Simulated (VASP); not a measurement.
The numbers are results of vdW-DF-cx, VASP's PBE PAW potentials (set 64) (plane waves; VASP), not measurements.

Input for VASP

KPOINTS:
```
k-points along high-symmetry lines
15
Line-mode
Reciprocal
  0.000000   0.000000   0.000000 ! GAMMA
 -0.500000  -0.500000   0.000000 ! X

 -0.500000  -0.500000   0.000000 ! X
 -0.375000  -0.375000   0.250000 ! U

 -0.375000  -0.000000   0.375000 ! K
  0.000000   0.000000   0.000000 ! GAMMA

  0.000000   0.000000   0.000000 ! GAMMA
 -0.000000  -0.000000   0.500000 ! L

 -0.000000  -0.000000   0.500000 ! L
 -0.500000  -0.250000   0.250000 ! W

 -0.500000  -0.250000   0.250000 ! W
 -0.500000  -0.500000   0.000000 ! X
```

**INCAR**
```
# general
SYSTEM   = GaSb
PREC     = Accurate
ENCUT    = 520
LREAL    = .FALSE.   # projection in real space or not
LASPH    = .TRUE.   # aspherical one-centre terms
ICHARG   = 11   # fixed density

# electronic loop
EDIFF    = 1E-7
NELM     = 100
ALGO     = Normal
LMAXMIX  = 4

# smearing
ISMEAR   = 0   # Gaussian
SIGMA    = 0.05   # width (eV)

# functional
GGA      = CX
LUSE_VDW = .TRUE.
AGGAC    = 0.0

# output
LWAVE    = .FALSE.
LCHARG   = .FALSE.
LORBIT   = 11   # lm-projected
```

POSCAR:
```
GaSb
1
    0.0000000000     3.0671786807     3.0671786807
    3.0671786807     0.0000000000     3.0671786807
    3.0671786807     3.0671786807     0.0000000000
Ga Sb
1 1
Direct
  0.0000000000   0.0000000000   0.0000000000
  0.2500000000   0.2500000000   0.2500000000
```

POTCAR, in this order: Ga_d Sb (PBE.64 set). Program: vasp_std. Read from the step before: CHGCAR.

Output

OUTCAR:
```
 ion  position               nearest neighbor table
   1  0.000  0.000  0.000-   2 2.66   2 2.66   2 2.66   2 2.66
   2  0.250  0.250  0.250-   1 2.66   1 2.66   1 2.66   1 2.66
  LATTYP: Found a face centered cubic cell.
 ALAT       =     6.1343573614
 Subroutine PRICEL returns:
 Original cell was already a primitive cell.
 Subroutine GETGRP returns: Found 24 space group operations
The static configuration has the point symmetry T_d .
The dynamic configuration has the point symmetry T_d .
 Subroutine INISYM returns: Found 24 space group operations
   k-points           NKPTS =     90   k-points in BZ     NKDIM =     90   number of bands    NBANDS=     13
   number of dos      NEDOS =    301   number of ions     NIONS =      2
   total plane-waves  NPLWV =  32768
   dimension x,y,z NGX =    32 NGY =   32 NGZ =   32
   dimension x,y,z NGXF=    64 NGYF=   64 NGZF=   64
   ions per type =               1   1
   PREC   = accura    normal or accurate (medium, high low for compatibility)
   ISTART =      0    job   : 0-new  1-cont  2-samecut
   ICHARG =     11    charge: 1-file 2-atom 10-const
   ISPIN  =      1    spin polarized calculation?
   LNONCOLLINEAR =      F non collinear calculations
   LSORBIT =      F    spin-orbit coupling
   INIWAV =      1    electr: 0-lowe 1-rand  2-diag
   ENCUT  =  520.0 eV  38.22 Ry    6.18 a.u.   8.07  8.07  8.07*2*pi/ulx,y,z
...
```

### OSZICAR
```
       N       E                     dE             d eps       ncg     rms          rms(c)
DAV:   1     0.844032298080E+02    0.84403E+02   -0.87896E+03  2372   0.169E+03
DAV:   2     0.526830416064E+01   -0.79135E+02   -0.76581E+02  2550   0.316E+02
DAV:   3    -0.597728717679E+00   -0.58660E+01   -0.57147E+01  2900   0.726E+01
DAV:   4    -0.708328795072E+00   -0.11060E+00   -0.10977E+00  2835   0.109E+01
DAV:   5    -0.711130477100E+00   -0.28017E-02   -0.28014E-02  2955   0.152E+00
DAV:   6    -0.711258470949E+00   -0.12799E-03   -0.12799E-03  3255   0.281E-01
DAV:   7    -0.711259340561E+00   -0.86961E-06   -0.86956E-06  3041   0.233E-02
DAV:   8    -0.711259355507E+00   -0.14946E-07   -0.14711E-07  2222   0.300E-03
   1 F= -.71125936E+00 E0= -.70976972E+00  d E =-.297926E-02
```

### OUTCAR
```
 val. band max:        4.6811520806   @ k =   0.0000   0.0000   0.0000

 cond. band min:       5.0172238324   @ k =   0.0000   0.0000   0.5000



 k-point     1 :       0.0000    0.0000    0.0000
  band No.  band energies     occupation
      1     -10.3759      2.00000
      2     -10.3759      2.00000
      3     -10.3759      2.00000
      4     -10.3274      2.00000
      5     -10.3274      2.00000
      6      -6.7631      2.00000
      7       4.5976      1.99661
      8       4.6812      1.42932
      9       4.6812      1.42932
     10       4.6812      1.42930
     11       7.4308      0.00000
     12       7.4308      0.00000
     13       7.4308      0.00000

 k-point     2 :      -0.0357   -0.0357    0.0000
  band No.  band energies     occupation
      1     -10.3765      2.00000
      2     -10.3756      2.00000
      3     -10.3756      2.00000
      4     -10.3275      2.00000
      5     -10.3273      2.00000
      6      -6.7457      2.00000
      7       4.0494      2.00000
      8       4.6073      1.99207
      9       4.6073      1.99207
     10       5.2159      0.00000
     11       7.3743      0.00000
     12       7.5268      0.00000
     13       7.5268      0.00000

 k-point     3 :      -0.0714   -0.0714    0.0000
  band No.  band energies     occupation
      1     -10.3783      2.00000
      2     -10.3747      2.00000
      3     -10.3747      2.00000
      4     -10.3278      2.00000
      5     -10.3271      2.00000
      6      -6.6935      2.00000
      7       3.4590      2.00000
      8       4.4129      2.00000
      9       4.4129      2.00000
     10       5.7530      0.00000
     11       7.2370      0.00000
     12       7.7876      0.00000
     13       7.7876      0.00000

 k-point     4 :      -0.1071   -0.1071    0.0000
  band No.  band energies     occupation
      1     -10.3812      2.00000
      2     -10.3733      2.00000
      3     -10.3733      2.00000
      4     -10.3283      2.00000
...
```

The density is held fixed in this step, so its total energy and stress have no physical meaning. Unless said otherwise, spin-orbit coupling is left out, though it shifts the bands of the heavy elements here.

The compound is GaSb in the zinc blende structure. It was relaxed first.

The band edges printed in OUTCAR don't give a gap here. The 18 electrons fill nine bands, but bands 8 to 10 are degenerate at Γ, so the gap is zero. The singlet that should be the conduction band minimum at Γ lies below this triplet. This is a failure of the functional at this geometry: real GaSb is a semiconductor.
